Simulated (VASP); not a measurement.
## LaP (strained zincblende): a PBE single-point calculation in VASP

INCAR

```
LWAVE = .FALSE.
PREC = Accurate
IBRION = -1
ISMEAR = -1
SIGMA = 0.02
GGA = PE
NSW = 0
ENCUT = 520
LREAL = .FALSE.
LCHARG = .FALSE.
NBANDS = 15
LASPH = .TRUE.
EDIFF = 1E-7
ISIF = 2
NELM = 120
```

KPOINTS

```
KPOINTS created by Atomic Simulation Environment
0
Gamma
6 6 6
0 0 0
```

KPOINTS_OPT

```
special points
7
Reciprocal
0.0000000000 0.0000000000 0.0000000000 1
-0.5000000000 -0.5000000000 0.0000000000 1
-0.3750000000 -0.3750000000 0.2500000000 1
-0.3750000000 0.0000000000 0.3750000000 1
0.0000000000 0.0000000000 0.5000000000 1
-0.5000000000 -0.2500000000 0.2500000000 1
0.3802080000 -0.3802080000 0.0000000000 1
```

POSCAR

```
La P
 1.0000000000000000
    -0.0663281797000000    3.3164089844000002    3.3164089844000002
     3.3164089844000002   -0.0663281797000000    3.3164089844000002
     3.2500808047000000    3.2500808047000000    0.0000000000000000
 La  P
   1   1
Cartesian
 -0.0000000000000000 -0.0000000000000000 -0.0265445434312248
  1.6250404023499998  1.6250404023499998  1.6847490356312247
```

VASP ran with the recommended PBE PAW datasets (16 valence electrons in the cell).

Command

```
mpirun -np 1 vasp_std
```

OSZICAR

```
N       E                     dE             d eps       ncg     rms          rms(c)
DAV:   1     0.141727817276E+03    0.14173E+03   -0.55145E+03  1380   0.124E+03
DAV:   2     0.489763586781E+01   -0.13683E+03   -0.12473E+03  1730   0.188E+02
DAV:   3    -0.126355124914E+02   -0.17533E+02   -0.17216E+02  1956   0.110E+02
DAV:   4    -0.134086549828E+02   -0.77314E+00   -0.76993E+00  2614   0.185E+01
DAV:   5    -0.134375354666E+02   -0.28880E-01   -0.28868E-01  1877   0.335E+00    0.468E+00
DAV:   6    -0.125577077595E+02    0.87983E+00   -0.31011E+00  2370   0.723E+00    0.318E+00
DAV:   7    -0.125104807429E+02    0.47227E-01   -0.31320E-01  2481   0.299E+00    0.160E+00
DAV:   8    -0.125221538490E+02   -0.11673E-01   -0.82973E-02  2432   0.272E+00    0.384E-01
DAV:   9    -0.125233584456E+02   -0.12046E-02   -0.14819E-02  2682   0.105E+00    0.222E-01
DAV:  10    -0.125241452553E+02   -0.78681E-03   -0.17300E-03  2408   0.425E-01    0.955E-02
DAV:  11    -0.125243162631E+02   -0.17101E-03   -0.11272E-03  2563   0.288E-01    0.367E-02
DAV:  12    -0.125243325764E+02   -0.16313E-04   -0.23578E-04  2632   0.121E-01    0.942E-03
DAV:  13    -0.125243401002E+02   -0.75237E-05   -0.19566E-05  1850   0.314E-02    0.399E-03
DAV:  14    -0.125243404373E+02   -0.33712E-06   -0.20101E-06  2310   0.770E-03    0.966E-04
DAV:  15    -0.125243405964E+02   -0.15914E-06   -0.76771E-07  2238   0.520E-03    0.700E-04
DAV:  16    -0.125243405542E+02    0.42201E-07   -0.97693E-08  1467   0.253E-03
   1 F= -.12524341E+02 E0= -.12524341E+02  d E =-.535395E-12
       N       E                     dE             ncg
DAV:   1     0.162109340150E+04   -0.28781E+04      218
DAV:   2     0.755510674180E+03   -0.86558E+03      288
DAV:   3     0.669305956098E+03   -0.86205E+02      322
DAV:   4     0.664507708230E+03   -0.47982E+01      368
DAV:   5     0.664344935805E+03   -0.16277E+00      297
DAV:   6     0.664327679617E+03   -0.17256E-01      369
DAV:   7     0.664327369538E+03   -0.31008E-03      310
DAV:   8     0.664327338974E+03   -0.30564E-04      376
DAV:   9     0.664327338146E+03   -0.82775E-06      317
DAV:  10     0.664327338072E+03   -0.74710E-07      250
```

From OUTCAR

```
k-points           NKPTS =     46   k-points in BZ     NKDIM =     46   number of bands    NBANDS=     15

   NELECT =      16.0000    total number of electrons

   dimension x,y,z NGX =    36 NGY =   36 NGZ =   36
   dimension x,y,z NGXF=    72 NGYF=   72 NGZF=   72

  energy-cutoff  :      520.00
  volume of cell :       72.92
      direct lattice vectors                 reciprocal lattice vectors
    -0.066328180  3.316408984  3.316408984    -0.147809296  0.147809296  0.150765482
     3.316408984 -0.066328180  3.316408984     0.147809296 -0.147809296  0.150765482
     3.250080805  3.250080805  0.000000000     0.153842329  0.153842329 -0.150765482

 k-points in reciprocal lattice and weights: KPOINTS created by Atomic Simulation Env
   0.00000000  0.00000000  0.00000000       0.005
   0.16666667  0.00000000  0.00000000       0.019
   0.33333333  0.00000000  0.00000000       0.019
   0.50000000  0.00000000  0.00000000       0.009
   0.16666667  0.16666667  0.00000000       0.009
   0.33333333  0.16666667  0.00000000       0.019
   0.50000000  0.16666667  0.00000000       0.019
  -0.33333333  0.16666667  0.00000000       0.019
   ...

 E-fermi :   4.2521

 k-point     1 :       0.0000    0.0000    0.0000
  band No.  band energies     occupation
      1     -28.1267      2.00000
      2     -11.7939      2.00000
      3     -11.7915      2.00000
      4     -11.7862      2.00000
      5      -4.6349      2.00000
      6       2.4507      2.00000
      7       2.5237      2.00000
      8       2.6071      2.00000
      9       5.5047      0.00000
     10       6.5731      0.00000
     11       6.5841      0.00000
     12       6.5987      0.00000
     13       6.7616      0.00000
     14       6.7664      0.00000
     15       6.7717      0.00000

 k-point     2 :       0.1667    0.0000    0.0000
  band No.  band energies     occupation
      1     -28.1233      2.00000
      2     -11.8706      2.00000
      3     -11.7997      2.00000
      4     -11.7951      2.00000
      5      -4.4823      2.00000
      6       2.3386      2.00000
      7       2.6193      2.00000
      8       2.7092      2.00000
      9       5.8918      0.00000
     10       6.4178      0.00000
     11       6.4710      0.00000
     12       6.5569      0.00000
     13       6.6985      0.00000
     14       6.6992      0.00000
     15       6.7716      0.00000

 k-point     3 :       0.3333    0.0000    0.0000
  band No.  band energies     occupation
      1     -28.1166      2.00000
      2     -12.0177      2.00000
      3     -11.8147      2.00000
      4     -11.8128      2.00000
      5      -4.2005      2.00000
      6       2.3878      2.00000
      7       2.8340      2.00000
      8       2.8891      2.00000
      9       6.1879      0.00000
     10       6.3378      0.00000
     11       6.4160      0.00000
     12       6.5106      0.00000
     13       6.7005      0.00000
     14       6.7047      0.00000
     15       6.7744      0.00000

 k-point     4 :       0.5000    0.0000    0.0000
  band No.  band energies     occupation
      1     -28.1132      2.00000
      2     -12.0878      2.00000
      3     -11.8222      2.00000
      4     -11.8216      2.00000
      5      -4.0731      2.00000
      6       2.5842      2.00000
      7       2.9253      2.00000
      8       2.9620      2.00000
      9       6.1885      0.00000
     10       6.3890      0.00000
     11       6.4136      0.00000
     12       6.4601      0.00000
     13       6.7075      0.00000
     14       6.7137      0.00000
     15       6.7758      0.00000

 k-point     5 :       0.1667    0.1667    0.0000
  band No.  band energies     occupation
      1     -28.1219      2.00000
      2     -11.8753      2.00000
      3     -11.8179      2.00000
      4     -11.8076      2.00000
      5      -4.4327      2.00000
      6       2.2025      2.00000
      7       2.6916      2.00000
      8       2.8276      2.00000
      9       5.9334      0.00000
     10       6.1130      0.00000
     11       6.5976      0.00000
     12       6.6101      0.00000
     13       6.6301      0.00000
     14       6.7718      0.00000
     15       6.7861      0.00000

 k-point     6 :       0.3333    0.1667    0.0000
  band No.  band energies     occupation
      1     -28.1161      2.00000
      2     -11.9888      2.00000
      3     -11.8371      2.00000
      4     -11.8270      2.00000
      5      -4.1955      2.00000
      6       2.1454      2.00000
      7       2.9231      2.00000
      8       3.0520      2.00000
      9       5.7738      0.00000
     10       6.3136      0.00000
     11       6.5178      0.00000
     12       6.5960      0.00000
     13       6.6667      0.00000
     14       6.7352      0.00000
     15       6.7974      0.00000

 k-point     7 :       0.5000    0.1667    0.0000
  band No.  band energies     occupation
      1     -28.1117      2.00000
      2     -12.0703      2.00000
      3     -11.8627      2.00000
      4     -11.8340      2.00000
      5      -4.0187      2.00000
      6       2.4632      2.00000
      7       2.9730      2.00000
      8       3.1415      2.00000
      9       5.8531      0.00000
     10       6.3513      0.00000
     11       6.4731      0.00000
     12       6.5261      0.00000
     13       6.6899      0.00000
     14       6.7202      0.00000
     15       6.8015      0.00000

 k-point     8 :      -0.3333    0.1667    0.0000
  band No.  band energies     occupation
      1     -28.1132      2.00000
      2     -12.0414      2.00000
      3     -11.8715      2.00000
      4     -11.8217      2.00000
      5      -4.0581      2.00000
      6       2.5699      2.00000
      7       2.8378      2.00000
      8       3.0356      2.00000
      9       5.9911      0.00000
     10       6.3246      0.00000
     11       6.4113      0.00000
     12       6.5327      0.00000
     13       6.6962      0.00000
     14       6.7098      0.00000
     15       6.8054      0.00000

 k-point     9 :      -0.1667    0.1667    0.0000
  band No.  band energies     occupation
      1     -28.1190      2.00000
      2     -11.9405      2.00000
      3     -11.8425      2.00000
      4     -11.8022      2.00000
      5      -4.2853      2.00000
      6       2.3014      2.00000
      7       2.8066      2.00000
      8       2.8234      2.00000
      9       6.1239      0.00000
     10       6.2516      0.00000
     11       6.3770      0.00000
     12       6.6056      0.00000
     13       6.6615      0.00000
     14       6.7202      0.00000
     15       6.7968      0.00000

 k-point    10 :       0.3333    0.3333    0.0000
  band No.  band energies     occupation
      1     -28.1122      2.00000
      2     -12.0311      2.00000
      3     -11.8655      2.00000
      4     -11.8500      2.00000
      5      -4.0615      2.00000
      6       1.9102      2.00000
      7       3.2928      2.00000
      8       3.3817      2.00000
      9       5.3340      0.00000
     10       6.4066      0.00000
     11       6.5273      0.00000
     12       6.6328      0.00000
     13       6.6470      0.00000
     14       6.7768      0.00000
     15       6.8025      0.00000

 k-point    11 :       0.5000    0.3333    0.0000
  band No.  band energies     occupation
      1     -28.1088      2.00000
      2     -12.0757      2.00000
      3     -11.8987      2.00000
      4     -11.8587      2.00000
      5      -3.9300      2.00000
      6       2.0532      2.00000
      7       3.4238      2.00000
      8       3.5376      2.00000
      9       5.3768      0.00000
     10       6.3448      0.00000
     11       6.4962      0.00000
     12       6.5957      0.00000
     13       6.6465      0.00000
     14       6.7564      0.00000
     15       6.8419      0.00000

 k-point    12 :      -0.3333    0.3333    0.0000
  band No.  band energies     occupation
      1     -28.1093      2.00000
      2     -12.0546      2.00000
      3     -11.9295      2.00000
      4     -11.8447      2.00000
      5      -3.9220      2.00000
      6       2.4689      2.00000
      7       3.1022      2.00000
      8       3.3550      2.00000
      9       5.3481      0.00000
     10       6.3983      0.00000
     11       6.4332      0.00000
     12       6.5744      0.00000
     13       6.6780      0.00000
     14       6.7267      0.00000
     15       6.8399      0.00000

 k-point    13 :       0.5000    0.5000    0.0000
  band No.  band energies     occupation
      1     -28.1074      2.00000
      2     -12.1038      2.00000
      3     -11.8890      2.00000
      4     -11.8710      2.00000
      5      -3.8959      2.00000
      6       1.8618      2.00000
      7       3.7029      2.00000
      8       3.7597      2.00000
      9       5.3521      0.00000
     10       6.3254      0.00000
     11       6.5105      0.00000
     12       6.5900      0.00000
     13       6.6164      0.00000
     14       6.7838      0.00000
     15       6.8179      0.00000

 ...

  Total       -0.1120658     -0.1120658     -0.1451590      0.1839942      0.0000000      0.0000000
  in kB       -2.4621994     -2.4621994     -3.1892908      4.0425397      0.0000000      0.0000000
  external PRESSURE =      -2.7045632 kB  Pullay stress =       0.0000000 kB

 POSITION                                       TOTAL-FORCE (eV/Angst)
 -----------------------------------------------------------------------------------
      3.25008      3.25008      6.60627         0.000000      0.000000      0.000694
      1.62504      1.62504      1.68475         0.000000      0.000000     -0.000694
 -----------------------------------------------------------------------------------
    total drift:                                0.000000      0.000000     -0.000165

  FREE ENERGIE OF THE ION-ELECTRON SYSTEM (eV)
  ---------------------------------------------------
  free  energy   TOTEN  =       -12.5243405542 eV

  energy  without entropy=      -12.5243405542  energy(sigma->0) =      -12.52434055
```

The gap between bands v and c is 1.49 eV, the least direct gap is 1.51 eV and the pressure is -0.3 GPa.

Band v is the last that the valence electrons fill when counted band by band, and c is the next.

The run took about 65 s on one core of a shared host (Intel Xeon Platinum 8488C) and held 0.24 GiB at most.
